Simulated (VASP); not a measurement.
Given:

```yaml
crystal:
  lattice:
    - [3.89326, 0.00000, 0.00000]
    - [0.00000, 3.89326, 0.00000]
    - [0.00000, 0.00000, 3.89326]
  atoms:
    - { symbol: Tl, position: [0.00000, 0.00000, 0.00000] }
    - { symbol: Cl, position: [0.50000, 0.50000, 0.50000] }
```

All values below come from PBE GGA, VASP's PBE PAW potentials (set 64) (plane waves; VASP). Settings: 480 eV cut-off, 6×6×6 Γ-centred mesh, Gaussian smearing of 0.050 eV, potentials Tl_d Cl.

Each relaxation starts from this cell; other phases were not tried.

**Question.** The cell is relaxed at 2 GPa. What happens?

**Answer.** The volume per atom goes from 29.51 to 27.47 Å³ (-6.9 %), and the cell becomes a = b = c = 3.802 Å, α = β = γ = 90.00°, space group Pm-3m. The gap on the mesh goes from 2.19 to 2.02 eV.

**Question.** The cell is relaxed at 5 GPa. What happens?

**Answer.** The volume per atom goes from 29.51 to 25.43 Å³ (-13.8 %), and the cell becomes a = b = c = 3.705 Å, α = β = γ = 90.00°, space group Pm-3m. The gap on the mesh goes from 2.19 to 1.80 eV.

Failed runs are left out, and for metals the shear rows, which the mesh's noise covers.

The compound is TlCl in the CsCl type structure.
